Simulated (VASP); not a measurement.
Band gaps of HfO2 (space group Fm-3m) from VASP (PAW), without and with spin-orbit coupling. Semilocal levels are at their own relaxed cell, hybrids and mBJ at PBE's; 0.00 means no gap at that level. Unless said otherwise, spin-orbit coupling is left out, though it shifts the bands of the heavy elements here.

The cell of the PBEsol run:

```
CELL_PARAMETERS angstrom
      0.00000     2.51008     2.51008
      2.51008     0.00000     2.51008
      2.51008     2.51008     0.00000
ATOMIC_POSITIONS crystal
  Hf 0.00000 0.00000 0.00000
  O  0.25000 0.25000 0.25000
  O  0.75000 0.75000 0.75000
```

```csv
level,gap without SOC (eV),gap with SOC (eV),shift (eV)
PBEsol,3.75,[?],[?]
```

Problem. Some entries are withheld; supply them.

Solution. 
- PBEsol, gap with SOC (eV): 3.73
- PBEsol, shift (eV): -0.02

Only levels that ran to the end are used. Left out are those held back, those with too coarse a band path, GW runs whose mesh misses a band edge, hybrids' fits of cells that aren't cubic and levels without matching references; a question may draw on a part of the rest.

The structure comes from a measured HfO2 entry (Fm-3m) of the Crystallography Open Database, whose conditions weren't checked. It was relaxed first, which changed the volume by -5 %. Symmetry was kept, so distortions that lower it aren't found.
